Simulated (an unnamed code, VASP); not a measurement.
# As in two plane-wave programs, part 2 of 2

One calculation is typed for both programs; each brings its own data sets. How far apart do they land? The cell is taken from a series of runs on this material, whose earlier steps may have relaxed, scaled, displaced or heated it; both programs get it as it stands.

VASP 6.6.1 and the unnamed code.

So far. Step 2 (VASP: G0W0 gap, HSE06): The k-mesh is coarse for exact exchange; levels may shift by about 0.1 eV on a finer one.

**3. The unnamed code: G0W0 gap, HSE06**

Level of this step: the unnamed code beside VASP: G0W0 on Kohn-Sham DFT, plane waves, HSE06 (unnamed code).

The unnamed code runs on its PAW soft_1 files.

The same cell, functional and mesh now go to the unnamed code, which takes its cutoff from its data sets.

input.yaml reads:

```yaml
crystal:
  lattice:
    - [3.5443329079, 0.0, 0.0]
    - [-1.7721664539, 3.0694823377, 0.0]
    - [0.0, 0.0, 26.0]
  atoms:
    - { symbol: As, position: [0.3333333333, 0.6666666667, 0.4732851741] }
    - { symbol: As, position: [0.6666666667, 0.3333333333, 0.5267148259] }
  periodic: [true, true, false]
kpoints:
  mp_grid: { grid: [6, 6, 1] }
hamiltonian:
  xc: hse06
  pseudopotentials: { kind: paw, paw: { folder: soft_1 } }
scf:
  occupations: { method: fixed }
gw:
  n_empty_bands: 254
  ecut_chi: 54.0
  qp_bands: [v2, c2]
  qp_kpoints: band_edges
  screening: { model: contour_deformation }
```

Run with:

```sh
dft run input.yaml --threads 4 --pin off --max-ram 17510MiB --backend cpu --events-out ev --progress --plain --runs-dir out
```

Numbers of over 12 decimals in the logs are rounded to 6 here.

The program printed:

```text
Engine: dft, aarch64-unknown-linux-gnu
Pseudopotentials: kind: paw
Pseudopotential: As, paw, valence charge 15, recommended cutoff 420 eV (normal), soft_1/As.paw
Functional definition: HSE06
  parameter a = 0.25
  parameter omega = 0.11/bohr
  exchange = pbe_x - a*pbe_x_sr(omega) + a*exact_x_sr(omega)
  correlation = pbe_c
davidson cushion auto → on  (no smearing: the cushion is to keep the highest requested band from converging to the state above it; pin scf.eigensolver.cushion to override)
Crystal: 2 atoms, lattice volume = 282.861 Å³
Basis set: ecut = 420 eV, 5469 PW (Γ)
Bands: 19, of which v1, the nominal top of the filled ones, is band 15 counted from 1 (14 counted from 0)
Symmetry: 12 space group operations
Space group: P-3m1 (ITA 164), of the structure as read, at distance tolerance 6.6e-5 Å
k-points: 7 of 36
Non-local potential: As, projectors of the file, l = 0: 2, l = 1: 2, l = 2: 3, l = 3: 1
PAW form: soft (Blöchl's): semilocal exchange-correlation on the pseudo side does not see the compensation charge
PAW frozen core: As, regenerated for the run's functional, and the local potential with it (the file was generated under x = pbe(κ = 0.804, μ = 0.219515), c = pbe(β = 0.066725))
PAW one-centre angular grid: As, 590 points (default); XC on 64 Gauss nodes
Initial density: superposition of atomic densities (neutral atoms: chi_scale 0, normalization atom)
Initial wavefunctions: pseudopotential atomic-orbital guess
Functional: x = pbe(κ = 0.804, μ = 0.219515), c = pbe(β = 0.066725), warm-up for x = pbe(κ = 0.804, μ = 0.219515) + 0.25 (exact − pbe) at short range (hse, ω = 0.207870 Å⁻¹), c = pbe(β = 0.066725); HSE06 as pw.x's `hse` composes it (authors' and Libxc's form: `xc: wpbeh`)
iter 1 solved again at ethr=8.13e-4 eV; its pass at ethr=1.00e-1 eV (dr2=2.44e-1 eV) is discarded
SCF iter   1: F=—  HF=-9712.288711 eV  |F-HF|=—  |Δ(HF+E_count)|=         —  Δρ=1.15e-2  dr2=3.06e-1  ethr=8.13e-4  ⟨swp⟩=10.3  Hψ=876  notcnv=0
preconditioner: auto → none  [insulator: Δε(μ)=1.657 eV  Ē_g=9.755 eV  n_scr=14 (ndim 8)  ℏωp=7.0 eV  f_vac=0.782]
SCF iter   2: F=—  HF=-9712.243838 eV  |F-HF|=—  |Δ(HF+E_count)|=   4.49e-2  Δρ=5.43e-3  dr2=5.38e-2  ethr=8.13e-4  ⟨swp⟩=3.4  Hψ=328  notcnv=0
iter 3 solved again at ethr=5.61e-6 eV; its pass at ethr=1.79e-4 eV (dr2=1.68e-3 eV) is discarded
SCF iter   3: F=—  HF=-9712.241858 eV  |F-HF|=—  |Δ(HF+E_count)|=   1.98e-3  Δρ=1.00e-3  dr2=2.52e-3  ethr=5.61e-6  ⟨swp⟩=4.6  Hψ=849  notcnv=0
eigensolver tolerance schedule calibrated: the retry pair's looser diagonalisation under-reported the residual by θ = 0.33 (0.22/decade); ethr = c·dr2/N_el runs at the constant in force after the calibration composes with the one it found (an armed cap, an earlier calibration), c = 2.1e-2
SCF iter   4: F=-9712.240997 eV  HF=-9712.240989 eV  |F-HF|=8.20e-6  |Δ(HF+E_count)|=   8.70e-4  Δρ=3.64e-4  dr2=1.19e-4  ethr=1.73e-6  ⟨swp⟩=4.6  Hψ=484  notcnv=0  defer=1
SCF 1 stopped early in 4 iterations: F = -9712.240997 eV  dr2 = 1.19e-4
  greatest PAW one-centre occupation: 0.999 electrons in one spin orbital (limit 2), on the As atom at site 1 (counted from 0), in its partial waves of l = 2
Initial density: handed on by an earlier stage of this run
Initial wavefunctions: those handed on with the density
Functional: x = pbe(κ = 0.804, μ = 0.219515) + 0.25 (exact − pbe) at short range (hse, ω = 0.207870 Å⁻¹), c = pbe(β = 0.066725); HSE06 as pw.x's `hse` composes it (authors' and Libxc's form: `xc: wpbeh`)
Exchange kernel: α = 0.2500, screened, ω = 0.2079 Å⁻¹, Wigner–Seitz truncation, v(0) = 1046.1585 eV·Å³, q-mesh 6×6×1, nearest image of the exchange supercell L = 21.27 Å, pair-density grid 15×15×108, without the augmentation charges, whose exchange is taken in its separable form by FFT convolution over the k-point mesh (sized by the pseudopotential files, 24×24×180 at the most), smooth part of the exact exchange by density-matrix convolution
Frozen-core exchange: fock
SCF iter   1: F=—  HF=-9714.498564 eV  |F-HF|=—  |Δ(HF+E_count)|=         —  Δρ=2.51e-3  dr2=6.79e-3  ethr=3.97e-6  ⟨swp⟩=11.9  Hψ=722  notcnv=0
preconditioner: auto → none  [insulator: Δε(μ)=2.095 eV  Ē_g=10.777 eV  n_scr=14 (ndim 8)  ℏωp=7.0 eV  f_vac=0.790]
SCF iter   2: F=—  HF=-9714.485546 eV  |F-HF|=—  |Δ(HF+E_count)|=   1.30e-2  Δρ=1.08e-3  dr2=1.92e-3  ethr=3.97e-6  ⟨swp⟩=4.0  Hψ=509  notcnv=0
SCF iter   3: F=—  HF=-9714.485211 eV  |F-HF|=—  |Δ(HF+E_count)|=   3.35e-4  Δρ=3.54e-4  dr2=7.54e-4  ethr=8.92e-7  ⟨swp⟩=3.1  Hψ=428  notcnv=0
SCF iter   4: F=—  HF=-9714.492518 eV  |F-HF|=—  |Δ(HF+E_count)|=   7.31e-3  Δρ=2.87e-4  dr2=1.28e-4  ethr=8.46e-8  ⟨swp⟩=5.9  Hψ=597  notcnv=0  defer=2
SCF iter   5: F=—  HF=-9714.492433 eV  |F-HF|=—  |Δ(HF+E_count)|=   8.42e-5  Δρ=2.98e-5  dr2=1.32e-5  ethr=8.32e-8  ⟨swp⟩=4.0  Hψ=449  notcnv=0
SCF iter   6: F=-9714.492531 eV  HF=-9714.492532 eV  |F-HF|=1.70e-6  |Δ(HF+E_count)|=   9.90e-5  Δρ=3.78e-5  dr2=3.03e-6  ethr=7.75e-10  ⟨swp⟩=6.3  Hψ=617  notcnv=0  defer=6
SCF 2 stopped early in 6 iterations: F = -9714.492531 eV  dr2 = 3.03e-6
hybrid outer 1: dexx = +8.679e-3 eV, tail = 9.08e-5 eV
[...]
SCF iter   1: F=—  HF=-9714.493045 eV  |F-HF|=—  |Δ(HF+E_count)|=         —  Δρ=3.13e-5  dr2=1.17e-6  ethr=1.51e-6  ⟨swp⟩=2.3  Hψ=297  notcnv=0
preconditioner: auto → none  [insulator: Δε(μ)=2.145 eV  Ē_g=10.806 eV  n_scr=14 (ndim 8)  ℏωp=7.0 eV  f_vac=0.790]
SCF iter   2: F=—  HF=-9714.493046 eV  |F-HF|=—  |Δ(HF+E_count)|=   1.49e-6  Δρ=9.80e-6  dr2=2.08e-7  ethr=3.62e-9  ⟨swp⟩=4.7  Hψ=563  notcnv=0  defer=1
SCF iter   3: F=—  HF=-9714.493046 eV  |F-HF|=—  |Δ(HF+E_count)|=   9.98e-8  Δρ=4.10e-6  dr2=1.07e-7  ethr=4.16e-10  ⟨swp⟩=4.4  Hψ=507  notcnv=0
SCF iter   4: F=-9714.493047 eV  HF=-9714.493047 eV  |F-HF|=2.33e-8  |Δ(HF+E_count)|=   5.38e-7  Δρ=2.62e-6  dr2=8.64e-9  ethr=8.33e-11  ⟨swp⟩=5.3  Hψ=493  notcnv=0  defer=4
SCF 3 converged in 4 iterations: F = -9714.493047 eV  dr2 = 8.64e-9
hybrid outer 2: dexx = +7.956e-7 eV, tail = 1.07e-7 eV, Δε = 4.04e-3 eV (about 2.67e-4 eV left of the loop's levels)
NSCF: frozen V_eff on 7 k-points
Exchange-term sweep: 0 of 7 (spin, k) points
Exchange-term sweep: 1 of 7 (spin, k) points
Exchange-term sweep: 2 of 7 (spin, k) points
Exchange-term sweep: 3 of 7 (spin, k) points
Exchange-term sweep: 4 of 7 (spin, k) points
Exchange-term sweep: 5 of 7 (spin, k) points
Exchange-term sweep: 6 of 7 (spin, k) points
Exchange-term sweep: 7 of 7 (spin, k) points
G₀W₀ screening: q 1/7
[... further progress lines ...]
hybrid SCF converged: 2 outer / 10 inner (+4 warm-up), last move |dexx| = 7.96e-7 eV, tail = 1.07e-7 eV
Stability not checked: this state was not tested for a lower state beside it, because the functional holds exact exchange (a hybrid, or Hartree-Fock), whose exchange loop this test does not read (fock_operator; see scf.lower_state_search)
Free energy (F): -9714.493047 eV
Frozen-core exchange: fock
Harris-Foulkes:  -9714.493047 eV  (|F-HF|=2.33e-8)
Internal energy: -9714.493047 eV  (E = F + TS)
E sigma→0 (E₀):  -9714.493047 eV
Fermi energy:    -5.674768 eV
--- Per-component energies (eV) ---
  E_band       = -1003.825170
  E_kinetic    = 191.621708
  E_local      = -45414.376146  (includes V_loc(G=0)·N_el)
  E_nonlocal   = -789.162341
  E_hartree    = 22732.018412
  E_xc         = -113.494378
  E_vxc        = -117.687235  (∫ρ·V_xc dr)
  E_exx        = -122.069611  (= α·E_x^exact, valence–valence)
  E_paw        = -3929.828086  (= ΣΔE_a)
  E_vpaw       = -94.123200  (= ΣTr[D̂ρ^β])
  E_aug_tail   = -0.000014  (compensation charges beyond the density's cutoff)
  E_ewald      = 17732.317884
  E_core_change = -1.520473  (= ΣΔE_core)
  E_smearing   = -0.000000  (= −TS)
  E_closure    = -0.000000  (closes the sum)
  Σ components = -9714.493047   (vs F -9714.493047, Δ=-1.82e-12)
--- Band table (eV; the first three rows and the last of 7) ---
  k-point 0: bands = [... 11 lower, -13.7177, -6.5193, -5.6748, -5.6748, -2.7335, -1.3183]
  k-point 1: bands = [... 11 lower, -13.6407, -8.2001, -6.4451, -6.3402, -2.6945, -0.6753]
  k-point 2: bands = [... 11 lower, -14.3836, -9.9544, -7.4732, -6.6428, -3.5291, -1.1113]
  k-point 6: bands = [... 11 lower, -16.7452, -10.7714, -8.0492, -8.0492, -3.2168, -0.2419]
  the weakly bound empty levels are not read free of the cell's end (exact_exchange)
  guard bands above this table: 2 of the run's 19 bands. The solve was not asked for them (output.publish_guard_bands: true or output.eigenvalues: true publishes all)
--- G₀W₀: contour deformation, 6 samples at zero and on the imaginary axis and 2 off it, 36 q-points, 254 empty bands' worth ---
  eigenvalues of the whole cell's RPA ε∞ on this k-mesh (on a slab, of 1 + 4πα/V) = 1.1401, 2.9738, 2.9738; static W/v taken at q = 0 is 0.549672
  gw.qp_kpoints: band_edges: 7 of 7 stored k-points solved, in 1 pass; an edge of the gap read off the rows below is read off those points alone
    ik  band        ε_KS         Σx   Σc(E_QP)       V_xc       Z   E_QP_lin       E_QP  E_QP is
     0    14     -5.6748   -16.4630     0.9848   -15.3988  0.7727    -5.7543    -5.7542  root
     0    15     -5.6748   -16.4630     0.9848   -15.3988  0.7727    -5.7543    -5.7542  root
     0    16     -2.7335    -9.4765    -3.2132   -13.3280  0.7853    -2.0872    -2.0953  root
     0    17     -1.3183    -9.5363    -3.5210   -13.6678  0.7508    -0.6972    -0.7078  root
     1    14     -6.4451   -16.2850     1.1648   -15.0263  0.7670    -6.5391    -6.5389  root
     1    15     -6.3402   -14.2183     1.3572   -12.5394  0.7591    -6.6641    -6.6619  root
     1    16     -2.6945    -8.8796    -3.1351   -12.5854  0.7739    -2.1171    -2.1238  root
     1    17     -0.6753    -6.1760    -2.8590    -9.4282  0.7874    -0.2807    -0.2821  root
     2    14     -7.4732   -16.3353     1.5023   -14.7351  0.7568    -7.5712    -7.5709  root
     2    15     -6.6428   -15.3990     1.3930   -13.7977  0.7549    -6.8521    -6.8512  root
     2    16     -3.5291    -8.0138    -2.8830   -11.3703  0.7819    -3.0516    -3.0557  root
     2    17     -1.1113    -6.8527    -3.4866   -10.7248  0.7650    -0.7215    -0.7258  root
     3    14     -7.8675   -16.3863     1.6385   -14.6537  0.7523    -7.9617    -7.9615  root
     3    15     -7.5779   -15.1928     1.6123   -13.3683  0.7425    -7.7913    -7.7901  root
     3    16     -3.1032    -8.2999    -3.1495   -11.9391  0.7785    -2.6088    -2.6135  root
     3    17     -1.9722    -7.0962    -3.0833   -10.5848  0.7704    -1.5629    -1.5669  root
     4    14     -8.2707   -15.8199     1.6011   -14.1085  0.7433    -8.3813    -8.3810  root
     4    15     -6.2843   -15.1005     1.3409   -13.5189  0.7593    -6.5263    -6.5251  root
     4    16     -2.2314    -7.9498    -3.0364   -11.4705  0.7736    -1.7416    -1.7470  root
     4    17     -1.3581    -8.6871    -3.4705   -12.7076  0.7537    -0.7995    -0.8082  root
     5    14     -8.9042   -15.7522     2.0357   -13.5942  0.7218    -9.0270    -9.0265  root
     5    15     -7.1452   -15.6292     1.5403   -13.9043  0.7493    -7.3305    -7.3297  root
     5    16     -2.4170    -7.5454    -3.0753   -11.0763  0.7712    -1.9569    -1.9614  root
     5    17     -1.4033    -7.7411    -3.3792   -11.5800  0.7592    -0.9373    -0.9436  root
     6    14     -8.0492   -15.8954     1.8545   -13.8919  0.7342    -8.1989    -8.1982  root
     6    15     -8.0492   -15.8954     1.8545   -13.8919  0.7342    -8.1989    -8.1982  root
     6    16     -3.2168    -7.2796    -2.9649   -10.6906  0.7759    -2.7668    -2.7707  root
     6    17     -0.2419    -7.2780    -3.6168   -11.3031  0.7438     0.1701     0.1665  root
```

The job ended after 3.4 min (4 threads of Arm Neoverse V1, shared host; peak memory 3 GiB).

**4. Side by side**

Known differences besides the potentials themselves: exact exchange at q = 0 is treated differently, which shows on coarse meshes; VASP keeps PBE cores, the unnamed code makes them for the functional; fixed occupations in the unnamed code, narrow Gaussian smearing in VASP; the unnamed code cuts the interaction across the vacuum, VASP repeats the sheet without a dipole correction; the data sets hold 30 valence electrons in the unnamed code (on its PAW soft_1 files) and 10 in VASP; the cutoff is 420 eV in the unnamed code and 300 eV in VASP; the unnamed code integrates over frequency by contour deformation, VASP on a grid of NOMEGA points; the unnamed code's G0W0 levels solve the quasiparticle equation, VASP's are linearised. Total energies have different zeros and are not compared.

The two programs side by side:

```
                   quantity  unnamed  VASP  difference
  G0W0 gap on the mesh (eV)    2.70  2.94       -0.24
Kohn-Sham gap under it (eV)    2.15  2.16       -0.02
```

Where the cell holds vacuum, a pressure given here is an average over it and none of the material.

**5. Summary of results**

```json
{"difference in G0W0 gap on the mesh (G0W0 gap, HSE06)": "-0.24 eV"}
```

The difference in G0W0 gap on the mesh is -0.24 eV (G0W0 gap, HSE06). The data sets hold unlike numbers of valence electrons (30 in the unnamed code and 10 in VASP), so part of the differences may come from the potentials. What causes the difference of the G0W0 gap, HSE06 pair stays open here. Such differences can come from data sets, numerical settings and the points named under the comparisons, not from the functional's error against experiment.

[Lines on the potential files, build, host, timing and source positions are cut from VASP's logs without a mark.]

[Logs are printed without paths, hosts, clocks, repeated set-up lines and the standing remarks that a program may print on its own settings, such as how far it seeks lower states.]

[Hosts, paths, dates, database ids (printed as entryN), source tags and the programs' standing remarks are cut or masked in the printed files.]

[VASP runs that did not converge can be left out without a line of their own.]
